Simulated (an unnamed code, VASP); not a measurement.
# NiTe2: VASP beside the unnamed code, part 2 of 2

One calculation is typed for both programs; each brings its own data sets. How far apart do they land? The cell is taken from a series of runs on this material, whose earlier steps may have relaxed, scaled, displaced or heated it; both programs get it as it stands.

VASP 6.6.1 and the unnamed code.

So far: Starting point; VASP: zone-centre phonons, PBEsol.

## Step 3: unnamed code: zone-centre phonons, PBEsol

Level of this step: the unnamed code beside VASP: Kohn-Sham DFT, plane waves, PBEsol (unnamed code).

The unnamed code runs on its PAW soft_1 files.

The same cell, functional, mesh and smearing now go to the unnamed code, which takes its cutoff from its data sets.

input.yaml

```yaml
crystal:
  lattice:
    - [3.7012049514, 0.0, 0.0]
    - [-1.8506024757, 3.2053375125, 0.0]
    - [0.0, 0.0, 30.424]
  atoms:
    - { symbol: Ni, position: [0.0, 0.0, 0.328687878] }
    - { symbol: Te, position: [0.3333333333, 0.6666666667, 0.3735279717] }
    - { symbol: Te, position: [0.6666666667, 0.3333333333, 0.2838477843] }
  periodic: [true, true, false]
kpoints:
  mp_grid: { grid: [18, 18, 1] }
hamiltonian:
  xc: pbesol
  pseudopotentials: { kind: paw, paw: { folder: soft_1 }, xc_functional: pbe }
scf:
  occupations: { method: methfessel_paxton, width: 0.2 }
output:
  eigenvalues: true
phonons:
  method: dfpt
```

Run with:

```
dft run input.yaml --threads 8 --pin off --max-ram 16384MiB --backend cpu --events-out ev --progress --plain --runs-dir out
```

Numbers of over 12 decimals in the logs are rounded to 6 here.

The log of the run:

```text
Warning: crystal.symmetry: narrowed to the stabiliser of the run's FFT grids — unitary ops 12 → 6. A phonons.method: dfpt run fills in the rows of the dynamical matrix that it does not solve by its symmetry operations, which is exact only for operations that map its FFT grids onto themselves: filled in by any other, the frequencies could depend on the order in which like atoms are typed, or, by more than the grids' own error, on where the crystal sits among the grids' points. Excluded: 6 operations. The run can therefore solve more perturbations, solve them on more k-points, or both, and cost more. [rest of the remark cut]
Engine: dft, aarch64-unknown-linux-gnu
Pseudopotentials: kind: paw
Pseudopotential: Ni, paw, valence charge 18, recommended cutoff 420 eV (normal), soft_1/Ni.paw
Pseudopotential: Te, paw, valence charge 16, recommended cutoff 420 eV (normal), soft_1/Te.paw
Functional definition: PBEsol
  exchange = pbesol_x
  correlation = pbesol_c
Crystal: 3 atoms, lattice volume = 360.939 Å³
Basis set: ecut = 420 eV, 7085 PW (Γ), exchange–correlation on 50×50×432 points (8 copies of the dense FFT grid, shifted against one another)
Bands: 30, of which v1, the nominal top of the filled ones, is band 25 counted from 1 (24 counted from 0)
Symmetry: 12 space group operations
k-points: 91 of 324 (irreducible under 2 space group operations, time reversal used)
Non-local potential: Ni, projectors of the file, l = 0: 3, l = 1: 2, l = 2: 3, l = 3: 1
Non-local potential: Te, projectors of the file, l = 0: 2, l = 1: 2, l = 2: 2, l = 3: 1
PAW form: soft (Blöchl's): semilocal exchange-correlation on the pseudo side does not see the compensation charge
PAW frozen core: Ni, regenerated for the run's functional, and the local potential with it (the file was generated under x = pbe(κ = 0.804, μ = 0.219515), c = pbe(β = 0.066725))
PAW frozen core: Te, regenerated for the run's functional, and the local potential with it (the file was generated under x = pbe(κ = 0.804, μ = 0.219515), c = pbe(β = 0.066725))
PAW one-centre angular grid: Ni, 590 points (default); XC on 64 Gauss nodes
PAW one-centre angular grid: Te, 590 points (default); XC on 64 Gauss nodes
Initial density: superposition of atomic densities (neutral atoms: chi_scale 0, normalization atom)
Initial wavefunctions: pseudopotential atomic-orbital guess
Functional: x = pbesol(κ = 0.804, μ = 0.123457), c = pbesol(β = 0.046)
SCF iter   1: F=—  HF=-19610.488636 eV  |F-HF|=—  |Δ(HF+E_count)|=         —  Δρ=5.68e-2  dr2=1.45e1  ethr=3.10e-3  ⟨swp⟩=15.5  Hψ=19847  notcnv=0
preconditioner: auto → LDOS  [metal: Δε(μ)=0.009 eV  Ē_g=8.884 eV  σ=0.200 eV  W_gap=0.04  n_scr=24 (ndim 8)  ℏωp=9.2 eV  f_vac=0.772  D(μ)=2.83/eV (n_scr^D=10)  β→1.0]
SCF iter   2: F=—  HF=-19609.325213 eV  |F-HF|=—  |Δ(HF+E_count)|=    1.16e0  S|Δr|=    0.00e0  Δρ=6.40e-2  dr2=9.14e0  ethr=3.10e-3  ⟨swp⟩=5.0  Hψ=8049  notcnv=0  defer=5
SCF iter   3: F=—  HF=-19608.546020 eV  |F-HF|=—  |Δ(HF+E_count)|=   7.79e-1  S|Δr|=    0.00e0  Δρ=5.60e-3  dr2=8.48e-2  ethr=3.10e-3  ⟨swp⟩=3.4  Hψ=7028  notcnv=0  defer=5
SCF iter   4: F=—  HF=-19608.571168 eV  |F-HF|=—  |Δ(HF+E_count)|=   2.51e-2  S|Δr|=    0.00e0  Δρ=3.73e-3  dr2=3.34e-2  ethr=1.70e-4  ⟨swp⟩=3.3  Hψ=6680  notcnv=0  defer=5
SCF iter   5: F=—  HF=-19608.576892 eV  |F-HF|=—  |Δ(HF+E_count)|=   5.72e-3  S|Δr|=    0.00e0  Δρ=2.04e-3  dr2=1.27e-2  ethr=6.68e-5  ⟨swp⟩=3.6  Hψ=5733  notcnv=0  defer=5
SCF iter   6: F=—  HF=-19608.579766 eV  |F-HF|=—  |Δ(HF+E_count)|=   2.87e-3  S|Δr|=    0.00e0  Δρ=3.45e-4  dr2=5.21e-4  ethr=2.54e-5  ⟨swp⟩=2.2  Hψ=3480  notcnv=0  defer=5
SCF iter   7: F=—  HF=-19608.579808 eV  |F-HF|=—  |Δ(HF+E_count)|=   4.23e-5  S|Δr|=    0.00e0  Δρ=2.47e-4  dr2=1.53e-4  ethr=1.04e-6  ⟨swp⟩=3.1  Hψ=5333  notcnv=0  defer=5
SCF iter   8: F=—  HF=-19608.579819 eV  |F-HF|=—  |Δ(HF+E_count)|=   1.10e-5  S|Δr|=    0.00e0  Δρ=4.93e-5  dr2=6.91e-6  ethr=3.06e-7  ⟨swp⟩=2.6  Hψ=3965  notcnv=0  defer=5
SCF iter   9: F=—  HF=-19608.579830 eV  |F-HF|=—  |Δ(HF+E_count)|=   1.04e-5  S|Δr|=    0.00e0  Δρ=2.68e-6  dr2=2.82e-8  ethr=1.38e-8  ⟨swp⟩=3.1  Hψ=4496  notcnv=0  defer=5
SCF iter  10: F=—  HF=-19608.579886 eV  |F-HF|=—  |Δ(HF+E_count)|=   5.62e-5  S|Δr|=    0.00e0  Δρ=4.17e-6  dr2=4.01e-8  ethr=5.64e-11  ⟨swp⟩=4.1  Hψ=7010  notcnv=0  defer=5
SCF iter  11: F=—  HF=-19608.579886 eV  |F-HF|=—  |Δ(HF+E_count)|=   9.92e-9  S|Δr|=    0.00e0  Δρ=1.06e-6  dr2=2.64e-9  ethr=5.64e-11  ⟨swp⟩=2.3  Hψ=3392  notcnv=0  defer=5
SCF iter  12: F=—  HF=-19608.579886 eV  |F-HF|=—  |Δ(HF+E_count)|=   4.49e-9  S|Δr|=    0.00e0  Δρ=1.33e-7  dr2=5.37e-11  ethr=5.28e-12  ⟨swp⟩=2.6  Hψ=4970  notcnv=0  defer=5
SCF iter  13: F=-19608.579886 eV  HF=-19608.579886 eV  |F-HF|=2.36e-10  |Δ(HF+E_count)|=  2.04e-10  S|Δr|=    0.00e0  Δρ=2.76e-8  dr2=1.89e-12  ethr=1.00e-12  ⟨swp⟩=18.1  Hψ=22882  notcnv=0
SCF 1 converged in 13 iterations: F = -19608.579886 eV  dr2 = 1.89e-12
  greatest PAW one-centre occupation: 1.001 electrons in one spin orbital (limit 2), on the Ni atom at site 0 (counted from 0), in its partial waves of l = 1
DFPT response loops at Γ: preconditioner auto → none (partly filled bands, converged f_vac=0.775); β = 0.50; Broyden in place of MSR1
SCF converged after 13 iterations
Stability not checked: this state was not tested for a lower state beside it, because cold or Methfessel-Paxton smearing, or corrected tetrahedra, fill the levels in a way that the test cannot read (fill_not_monotonic; see scf.lower_state_search)
Free energy (F): -19608.579886 eV
Harris-Foulkes:  -19608.579886 eV  (|F-HF|=2.36e-10)
Internal energy: -19608.579327 eV  (E = F + TS)
E sigma→0 (E₀):  -19608.579746 eV
Entropy (-TS):   -0.000559 eV (-0.186 meV/atom)
Fermi energy:    -4.508228 eV
--- Per-component energies (eV) ---
  E_band       = -1660.002392
  E_kinetic    = 688.086308
  E_local      = -125506.513973  (includes V_loc(G=0)·N_el)
  E_nonlocal   = 20.267329
  E_hartree    = 62438.343826
  E_xc         = -356.083050
  E_vxc        = -350.287025  (∫ρ·V_xc dr)
  E_paw        = -10808.608066  (= ΣΔE_a)
  E_vpaw       = -1388.243846  (= ΣTr[D̂ρ^β])
  E_aug_tail   = 0.001061  (compensation charges beyond the density's cutoff)
  E_ewald      = 53914.980327
  E_core_change = 0.946912  (= ΣΔE_core)
  E_smearing   = -0.000559  (= −TS)
  E_closure    = -0.000000  (closes the sum)
  Σ components = -19608.579886   (vs F -19608.579886, Δ=0.00e0)
--- Band table (eV; the first three rows and the last of 91) ---
  k-point 0: bands = [... 21 lower, -6.3745, -5.4216, -3.9153, -3.9153, -2.7047, -2.7047, -0.6476 (-0.6491°), -0.3658, ... 1 higher]
  k-point 1: bands = [... 21 lower, -6.3939, -5.3650, -4.1959, -4.0153, -2.9463, -2.7137, -0.5895 (-0.5911°), -0.3047, ... 1 higher]
  k-point 2: bands = [... 21 lower, -6.4594, -5.2259, -4.8129, -4.2790, -3.4891, -2.7469, -0.4383 (-0.4400°), -0.1798, ... 1 higher]
  k-point 90: bands = [... 21 lower, -6.9315, -6.7301, -6.4673, -5.8666, -4.5950, -3.6042, 0.1772, 0.6888, ... 1 higher]
  ° read free of the cell's end (the report's vacuum.weakly_bound_levels)
--- Phonons (Γ-DFPT): 6 representative perturbations + reference, on 91 of 324 k-points (Σ response iterations 30) ---
  ASR residual: 6.845e-5 → 0.000e0 eV/Å²; symmetrization residual: 9.143e-6 eV/Å²
  The last average, over the group as it would stand without the narrowing to the FFT grids, took up to 7.126e-6 eV/Å² of the zone centre's force constants
  ASR residual per site (eV/Å²): 6.84e-5 2.37e-5 3.30e-5
  Γ frequencies (cm⁻¹): 0.00 0.00 0.00 108.43 108.43 138.80 236.57 236.57 244.73
  non-analytic LO–TO correction: not included (Born effective charges unavailable; polar crystals: no LO–TO splitting at Γ)
```

The job ended after 2 min (8 threads of Arm Neoverse V2, shared host; peak memory 3.2 GiB).

Reading the cycles: dr2 is the Hartree energy of the density residual (eV), the measure of convergence; HF is the Harris–Foulkes estimate of the energy, which meets the free energy F at convergence.

## Step 4: Comparison

Known differences besides the potentials themselves: the unnamed code cuts the interaction across the vacuum, VASP repeats the sheet without a dipole correction; the data sets hold 50 valence electrons in the unnamed code (on its PAW soft_1 files) and 22 in VASP; the cutoff is 420 eV in the unnamed code and 600 eV in VASP; the unnamed code makes its cores anew for this functional, VASP keeps those of its PBE data sets. Total energies have different zeros and are not compared.

Compared:

```csv
quantity,unnamed code,VASP,difference
optical mode 1 to 2 (cm⁻¹),108.4,107.9,+0.50 %
optical mode 3 (cm⁻¹),138.8,137.8,+0.76 %
optical mode 4 to 5 (cm⁻¹),236.6,236.0,+0.24 %
optical mode 6 (cm⁻¹),244.7,243.7,+0.41 %
```

Modes are paired by rising frequency, not by their patterns, so a pair may set unlike modes beside each other; they are those without the splitting of longitudinal modes. Where the cell holds vacuum, a pressure given here is an average over it and none of the material.

## Step 5: Results

| Property | Result |
| --- | --- |
| r.m.s. difference of the optical zone-centre modes, each program's sorted by frequency (zone-centre phonons, PBEsol) | 0.74 cm⁻¹ |
| difference in optical mode 3 (zone-centre phonons, PBEsol) | +0.8 % |

**Reading.** The r.m.s. difference of the optical zone-centre modes, each program's sorted by frequency is 0.74 cm⁻¹ (zone-centre phonons, PBEsol). The data sets hold unlike numbers of valence electrons (50 in the unnamed code and 22 in VASP), so part of the differences may come from the potentials. Among the rows given in per cent, the largest difference of the zone-centre phonons, PBEsol pair is in optical mode 3, +0.8 %. How closely two codes agree says nothing of how well the functional describes the real material.

[Lines on the potential files, build, host, timing and source positions are cut from VASP's logs without a mark.]

[Logs are printed without paths, hosts, clocks, repeated set-up lines and the standing remarks that a program may print on its own settings, such as how far it seeks lower states.]

[Hosts, paths, dates, database ids (printed as entryN), source tags and the programs' standing remarks are cut or masked in the printed files.]

[VASP runs that did not converge can be left out without a line of their own.]
